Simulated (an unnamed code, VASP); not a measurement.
# Cross-check of Hf2Sc (Hf-Sc-Hf stack, (111) layers) between VASP and the unnamed code

Aim: how closely do two programs agree when they are given the same cell, functional and k mesh? The cell is taken from a series of runs on this material, whose earlier steps may have relaxed, scaled, displaced or heated it; both programs get it as it stands.

Calculated with the unnamed code; plane waves, with VASP 6.6.1 beside it; PBE.

## (1) Set-up

The cell holds 3 atoms: 2 Hf and 1 Sc. Its edges and angles: a = 3.088 Å, b = 3.088 Å, c = 34.524 Å, α = 90.0°, β = 90.0°, γ = 120.0°. It derives from Hf2Sc. Vacuum lies along c.

## (2) the unnamed code: zone-centre phonons, PBE

The unnamed code runs on its PAW soft_1 files.

Second derivatives magnify differences that forces hide, and they need a tight electronic threshold.

File input.yaml:

```yaml
crystal:
  lattice:
    - [3.0877620723, 0.0, 0.0]
    - [-1.5438810361, 2.6740803954, 0.0]
    - [0.0, 0.0, 34.5236769039]
  atoms:
    - { symbol: Hf, position: [0.0, 0.0, 0.1610566476] }
    - { symbol: Sc, position: [0.3333333333, 0.6666666667, 0.2369654896] }
    - { symbol: Hf, position: [0.6666666667, 0.3333333333, 0.3128743315] }
  periodic: [true, true, false]
kpoints:
  mp_grid: { grid: [6, 6, 1] }
hamiltonian:
  xc: pbe
  pseudopotentials: { kind: paw, paw: { folder: soft_1 } }
scf:
  occupations: { method: methfessel_paxton, width: 0.2 }
output:
  eigenvalues: true
phonons:
  method: dfpt
  qmesh: [2, 2, 1]
  temperatures: { t_max: 1000, t_step: 50 }
  qpath:
    path:
      - [0.0, 0.0, 0.0]
      - [0.5, 0.0, 0.0]
      - [0.33333333, 0.33333333, 0.0]
      - [0.0, 0.0, 0.0]
    npoints: 10
```

Command:

```console
$ dft run input.yaml --threads 4 --pin off --max-ram 12288MiB --backend cpu --events-out ev --progress --plain --runs-dir out
```

Numbers of over 12 decimals in the logs are rounded to 6 here.

The log of the run:

```text
Warning: crystal.symmetry: narrowed to the stabiliser of the run's FFT grids — unitary ops 12 → 6. A phonons.method: dfpt run fills in the rows of the dynamical matrix that it does not solve by its symmetry operations, which is exact only for operations that map its FFT grids onto themselves: filled in by any other, the frequencies could depend on the order in which like atoms are typed, or, by more than the grids' own error, on where the crystal sits among the grids' points. Excluded: 6 operations. The run can therefore solve more perturbations, solve them on more k-points, or both, and cost more. [rest of the remark cut]
Engine: dft, aarch64-unknown-linux-gnu
Pseudopotentials: kind: paw
Pseudopotential: Hf, paw, valence charge 26, recommended cutoff 420 eV (normal), soft_1/Hf.paw
Pseudopotential: Sc, paw, valence charge 11, recommended cutoff 420 eV (normal), soft_1/Sc.paw
Functional definition: PBE
  parameter kappa = 0.804
  parameter beta = 0.066725
  exchange = pbe_x(kappa = kappa, mu = beta*pi^2/3)
  correlation = pbe_c(beta = beta)
Crystal: 3 atoms, lattice volume = 285.059 Å³
Basis set: ecut = 420 eV, 5551 PW (Γ), exchange–correlation on 48×48×480 points (8 copies of the dense FFT grid, shifted against one another)
Bands: 38, of which v1, the nominal top of the filled ones, is band 32 counted from 1 (31 counted from 0)
Symmetry: 12 space group operations
k-points: 7 of 36 (irreducible under 6 space group operations, time reversal used)
Non-local potential: Hf, projectors of the file, l = 0: 3, l = 1: 2, l = 2: 2, l = 3: 3
Non-local potential: Sc, projectors of the file, l = 0: 3, l = 1: 2, l = 2: 3, l = 3: 1
PAW form: soft (Blöchl's): semilocal exchange-correlation on the pseudo side does not see the compensation charge
PAW one-centre angular grid: Hf, 590 points (default); XC on 64 Gauss nodes
PAW one-centre angular grid: Sc, 590 points (default); XC on 64 Gauss nodes
Initial density: superposition of atomic densities (neutral atoms: chi_scale 0, normalization atom)
Initial wavefunctions: pseudopotential atomic-orbital guess
Functional: x = pbe(κ = 0.804, μ = 0.219515), c = pbe(β = 0.066725)
SCF iter   1: F=—  HF=-33580.522273 eV  |F-HF|=—  |Δ(HF+E_count)|=         —  Δρ=3.05e-2  dr2=3.56e1  ethr=3.10e-3  ⟨swp⟩=10.6  Hψ=1407  notcnv=0
preconditioner: auto → LDOS  [metal: Δε(μ)=0.082 eV  Ē_g=16.473 eV  σ=0.200 eV  W_gap=0.33  n_scr=22 (ndim 8)  ℏωp=16.6 eV  f_vac=0.710  D(μ)=4.44/eV (n_scr^D=18)  β→1.0]
SCF iter   2: F=—  HF=-33578.604882 eV  |F-HF|=—  |Δ(HF+E_count)|=    1.92e0  S|Δr|=    0.00e0  Δρ=2.04e-2  dr2=1.15e1  ethr=3.10e-3  ⟨swp⟩=4.7  Hψ=680  notcnv=0  defer=2
SCF iter   3: F=—  HF=-33578.073295 eV  |F-HF|=—  |Δ(HF+E_count)|=   5.32e-1  S|Δr|=    0.00e0  Δρ=6.89e-3  dr2=1.95e0  ethr=3.10e-3  ⟨swp⟩=4.4  Hψ=715  notcnv=0  defer=2
SCF iter   4: F=—  HF=-33577.960912 eV  |F-HF|=—  |Δ(HF+E_count)|=   1.12e-1  S|Δr|=    0.00e0  Δρ=2.17e-3  dr2=5.49e-2  ethr=3.09e-3  ⟨swp⟩=2.4  Hψ=432  notcnv=0  defer=2
SCF iter   5: F=—  HF=-33577.966816 eV  |F-HF|=—  |Δ(HF+E_count)|=   5.90e-3  S|Δr|=    0.00e0  Δρ=1.78e-3  dr2=8.23e-3  ethr=8.71e-5  ⟨swp⟩=3.1  Hψ=573  notcnv=0  defer=2
SCF iter   6: F=—  HF=-33577.964370 eV  |F-HF|=—  |Δ(HF+E_count)|=   2.45e-3  S|Δr|=    0.00e0  Δρ=5.82e-4  dr2=2.31e-3  ethr=1.31e-5  ⟨swp⟩=3.0  Hψ=612  notcnv=0  defer=2
SCF iter   7: F=—  HF=-33577.964502 eV  |F-HF|=—  |Δ(HF+E_count)|=   1.32e-4  S|Δr|=    0.00e0  Δρ=3.32e-4  dr2=5.88e-4  ethr=3.67e-6  ⟨swp⟩=2.9  Hψ=560  notcnv=0  defer=2
SCF iter   8: F=—  HF=-33577.964561 eV  |F-HF|=—  |Δ(HF+E_count)|=   5.96e-5  S|Δr|=    0.00e0  Δρ=1.84e-4  dr2=9.20e-4  ethr=9.33e-7  ⟨swp⟩=3.3  Hψ=594  notcnv=0  defer=2
SCF iter   9: F=—  HF=-33577.964554 eV  |F-HF|=—  |Δ(HF+E_count)|=   7.27e-6  S|Δr|=    0.00e0  Δρ=1.01e-4  dr2=2.40e-4  ethr=9.33e-7  ⟨swp⟩=2.9  Hψ=499  notcnv=0  defer=2
SCF iter  10: F=—  HF=-33577.964557 eV  |F-HF|=—  |Δ(HF+E_count)|=   2.66e-6  S|Δr|=    0.00e0  Δρ=4.15e-5  dr2=3.32e-5  ethr=3.81e-7  ⟨swp⟩=2.0  Hψ=302  notcnv=0  defer=2
SCF iter  11: F=—  HF=-33577.964563 eV  |F-HF|=—  |Δ(HF+E_count)|=   6.41e-6  S|Δr|=    0.00e0  Δρ=9.52e-6  dr2=6.57e-7  ethr=5.26e-8  ⟨swp⟩=3.0  Hψ=486  notcnv=0  defer=2
SCF iter  12: F=—  HF=-33577.964632 eV  |F-HF|=—  |Δ(HF+E_count)|=   6.88e-5  S|Δr|=    0.00e0  Δρ=6.00e-6  dr2=1.46e-7  ethr=1.04e-9  ⟨swp⟩=3.1  Hψ=593  notcnv=0  defer=2
SCF iter  13: F=—  HF=-33577.964632 eV  |F-HF|=—  |Δ(HF+E_count)|=   9.66e-8  S|Δr|=    0.00e0  Δρ=1.93e-6  dr2=1.69e-8  ethr=2.31e-10  ⟨swp⟩=2.9  Hψ=557  notcnv=0  defer=2
SCF iter  14: F=—  HF=-33577.964632 eV  |F-HF|=—  |Δ(HF+E_count)|=   2.02e-8  S|Δr|=    0.00e0  Δρ=8.60e-7  dr2=1.84e-9  ethr=2.68e-11  ⟨swp⟩=3.6  Hψ=624  notcnv=0  defer=2
SCF iter  15: F=—  HF=-33577.964632 eV  |F-HF|=—  |Δ(HF+E_count)|=   3.58e-9  S|Δr|=    0.00e0  Δρ=2.74e-7  dr2=2.42e-10  ethr=2.92e-12  ⟨swp⟩=3.3  Hψ=657  notcnv=0  defer=2
SCF iter  16: F=—  HF=-33577.964632 eV  |F-HF|=—  |Δ(HF+E_count)|=   1.41e-9  S|Δr|=    0.00e0  Δρ=7.15e-8  dr2=2.12e-11  ethr=1.00e-12  ⟨swp⟩=2.3  Hψ=478  notcnv=0  defer=2
SCF iter  17: F=-33577.964632 eV  HF=-33577.964632 eV  |F-HF|=2.18e-11  |Δ(HF+E_count)|=  5.17e-10  S|Δr|=    0.00e0  Δρ=3.09e-8  dr2=5.09e-12  ethr=1.00e-12  ⟨swp⟩=14.4  Hψ=2172  notcnv=0
SCF 1 converged in 17 iterations: F = -33577.964632 eV  dr2 = 5.09e-12
  greatest PAW one-centre occupation: 0.999 electrons in one spin orbital (limit 2), on the Hf atom at site 2 (counted from 0), in its partial waves of l = 0
phonons: the bands overlap, so this run is a metal and interpolates without the dipole-dipole term. If the crystal is really an insulator or semiconductor, its LO-TO splitting is missing
NSCF: frozen V_eff on 7 k-points
NSCF: frozen V_eff on 13 k-points
DFPT response loops at q = (0, 0, 0) (fractional): preconditioner auto → none (partly filled bands, converged f_vac=0.714); β = 0.50; Broyden in place of MSR1
NSCF: frozen V_eff on 26 k-points
DFPT response loops at q = (0, -0.5, 0) (fractional): mixed as the last ones told, above
SCF converged after 17 iterations
Stability not checked: this state was not tested for a lower state beside it, because cold or Methfessel-Paxton smearing, or corrected tetrahedra, fill the levels in a way that the test cannot read (fill_not_monotonic; see scf.lower_state_search)
Free energy (F): -33577.964632 eV
Harris-Foulkes:  -33577.964632 eV  (|F-HF|=2.18e-11)
Internal energy: -33577.931664 eV  (E = F + TS)
E sigma→0 (E₀):  -33577.956390 eV
Entropy (-TS):   -0.032968 eV (-10.989 meV/atom)
Fermi energy:    -4.381947 eV
--- Per-component energies (eV) ---
  E_band       = -1506.206295
  E_kinetic    = 1027.012317
  E_local      = -269720.387345  (includes V_loc(G=0)·N_el)
  E_nonlocal   = 256.283646
  E_hartree    = 133914.510581
  E_xc         = -617.724408
  E_vxc        = -613.324695  (∫ρ·V_xc dr)
  E_paw        = -16381.358204  (= ΣΔE_a)
  E_vpaw       = -284.811013  (= ΣTr[D̂ρ^β])
  E_aug_tail   = 0.000207  (compensation charges beyond the density's cutoff)
  E_ewald      = 117943.731541
  E_smearing   = -0.032968  (= −TS)
  E_closure    = -0.000000  (closes the sum)
  Σ components = -33577.964632   (vs F -33577.964632, Δ=0.00e0)
--- Band table (eV; the first three rows and the last of 7) ---
  k-point 0: bands = [... 28 lower, -7.5478, -4.4983, -4.4117, -4.1116, -3.2892, -2.8843, -2.8843, -2.7223, ... 2 higher]
  k-point 1: bands = [... 28 lower, -6.8722, -4.6094, -4.4007, -4.2978, -3.7122, -3.6298, -2.9998, -2.6767, ... 2 higher]
  k-point 2: bands = [... 28 lower, -6.1513, -5.3793, -4.9404, -4.4591, -3.9740, -3.6033, -3.1074, -2.0596, ... 2 higher]
  k-point 6: bands = [... 28 lower, -5.2701, -4.6795, -4.6795, -4.4108, -4.1467, -4.1467, -4.0685, -3.9019, ... 2 higher]
--- Phonons (Γ-DFPT): 6 representative perturbations + reference (Σ response iterations 35) ---
  ASR residual: 1.525e-4 → 0.000e0 eV/Å²; symmetrization residual: 7.730e-6 eV/Å²
  The last average, over the group as it would stand without the narrowing to the FFT grids, took up to 6.892e-6 eV/Å² of the zone centre's force constants
  ASR residual per site (eV/Å²): 1.37e-5 1.52e-4 1.38e-5
  Γ frequencies (cm⁻¹): 0.00 0.00 0.00 32.81 32.81 70.57 113.87 113.87 114.16
--- Phonons (arbitrary-q DFPT): 2 irreducible q on the 2×2×1 mesh ---
  q = [0.0000, 0.0000, 0.0000] (star 1, of the zone-centre solve; hermiticity 7.32e-6, symmetrization 9.58e-11, taken by the last average 3.26e-6): -0.00 0.00 0.00 32.81 32.81 70.57 113.87 113.87 114.16
  q = [0.0000, -0.5000, 0.0000] (star 3, 9 solved perturbations on 13 of 36 k-point pairs; hermiticity 5.20e-6, symmetrization 1.20e-9, taken by the last average 1.17e-6): -45.93 21.68 35.39 66.27 68.19 74.97 152.04 172.35 213.31
  sum rule: each row above includes the acoustic sum rule's correction from the zone centre's row sums; it moved no ω² by more than (0.96 cm⁻¹)²
  mesh force constants: q→R imaginary residual 2.10e-17; ASR residual 1.525e-4 → 0.000e0 eV/Å²; symmetrization residual 4.441e-15 eV/Å²
  interpolated dispersion: 31 rows × 9 modes
  density of states and harmonic sums: on the 24×24×1 q-mesh, interpolated from the force constants of a 2×2×1 supercell (no non-analytic term)
  largest difference from the sums on the solved wave vectors: F 8.06e-2 eV, S 1.08e-4 and C_V 2.73e-5 eV/K
  zero-point energy: 0.045761 eV/cell   skipped modes (ω ≤ 0): 74, of them read as no rigid motion or as one in doubt: 71 (1.179e0 modes/cell left out, lowest -45.93 cm⁻¹)   left out of the sums: 1.32e-1 of the cell's modes: C_V's classical limit lies that fraction below 3 k_B per atom; for a crystal, a wire or a layer, F and S can be off by more, and a phonons.interpolated_qmesh denser along its periods is the remedy for the sampling
```

Wall time 85 s (4 threads of Arm Neoverse V2, shared host); peak memory 1.3 GiB.

The column dr2 measures how far the density is from self-consistency, as an energy; F and HF (Harris–Foulkes) agree once it is small.

(Part 1 of 2 ends here.)

[Lines on the potential files, build, host, timing and source positions are cut from VASP's logs without a mark.]

[Logs are printed without paths, hosts, clocks, repeated set-up lines and the standing remarks that a program may print on its own settings, such as how far it seeks lower states.]

[Hosts, paths, dates, database ids (printed as entryN), source tags and the programs' standing remarks are cut or masked in the printed files.]

[VASP runs that did not converge can be left out without a line of their own.]
